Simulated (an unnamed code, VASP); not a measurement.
## LiGeBr3: VASP beside the unnamed code

File INCAR:

```
SYSTEM = LiGeBr3
PREC = Accurate
ENCUT = 600
EDIFF = 1E-6
ISMEAR = 0
SIGMA = 0.1
LREAL = .FALSE.
LASPH = .TRUE.
NELM = 100
ALGO = Normal
ISIF = 3
LWAVE = .FALSE.
LCHARG = .FALSE.
GGA = PE
IBRION = 2
NSW = 90
EDIFFG = -0.04
```

Contents of KPOINTS:

```
regular mesh
0
G
  4 4 4
  0 0 0
```

File POSCAR:

```
LiGeBr3
1.0
    4.7812646600      0.0000000000      0.0000000000
    0.0000000000      4.7812646600      0.0000000000
    0.0000000000      0.0000000000      4.7812646600
Li Ge Br
1 1 3
Direct
    0.5000000000      0.5000000000      0.5000000000
    0.0000000000      0.0000000000      0.0000000000
    0.5000000000      0.0000000000      0.0000000000
    0.0000000000      0.5000000000      0.0000000000
    0.0000000000      0.0000000000      0.5000000000
```

Input for the unnamed code:

```yaml
crystal:
  lattice:
    - [4.78126466, 0.0, 0.0]
    - [0.0, 4.78126466, 0.0]
    - [0.0, 0.0, 4.78126466]
  atoms:
    - { symbol: Li, position: [0.5, 0.5, 0.5] }
    - { symbol: Ge, position: [0.0, 0.0, 0.0] }
    - { symbol: Br, position: [0.5, 0.0, 0.0] }
    - { symbol: Br, position: [0.0, 0.5, 0.0] }
    - { symbol: Br, position: [0.0, 0.0, 0.5] }
basis:
  ecutwfc: 420
kpoints:
  mp_grid: { grid: [4, 4, 4] }
hamiltonian:
  xc: pbe
scf:
  occupations: { method: gaussian, width: 0.1 }
  lower_state_search: "off"
output:
  forces: true
  stress: true
  eigenvalues: true
relax:
  adjacent_minimum: "off"
  f_tol: 0.04
  max_steps: 70
  cell: { stress_tol: 0.4 }
```

Alike in both runs: task relaxation of cell and atoms; functional PBE; k mesh 4 × 4 × 4; occupations gaussian, width 0.1 eV; no spin polarisation.

|  | VASP | unnamed code |
| --- | --- | --- |
| version | VASP 6.6.1 | unnamed code |
| potentials or method | VASP PAW PBE potentials, release 64 (Li_sv, Ge_d, Br) | scalar-relativistic, plane waves, PAW |
| plane-wave cutoff (eV) | 600 | 420 |
| valence electrons in the cell | 38 | 38 |

|  | VASP | unnamed code | unnamed code less VASP |
| --- | --- | --- | --- |
| gap on the k mesh at the Fermi level, each at its own relaxed structure (eV) | 0.53 | 0.48 | -0.050 |
| relaxed volume (Å³/atom) | 33.52 | 33.18 | -0.345 |
| relaxed cell length with the largest relative difference (Å) | 5.514 | 5.495 | -0.0190 |
| energy change over the relaxation (meV/atom) | -564 | -564 | +0.1 |

Caveats: the cutoff is under 1.25 times the usual one of these potentials, so pressure, stress and relaxed cells hold a basis-set (Pulay) error (VASP); the volume moved by over 15 % (VASP). A k mesh can miss the band edges.

Time and hardware:

- unnamed code: 10 s of wall time on 1 thread of an Intel Xeon 6975P-C (Granite Rapids), started by `dft run input.yaml --threads 1 --pin off --max-ram 2560MiB --backend cpu --events-out ev --progress --plain --runs-dir out`.

Each time is that of a single run on a shared host, so it is rough. The unnamed code's time covers its whole relaxation, of 8 steps. The unnamed code was a development build.
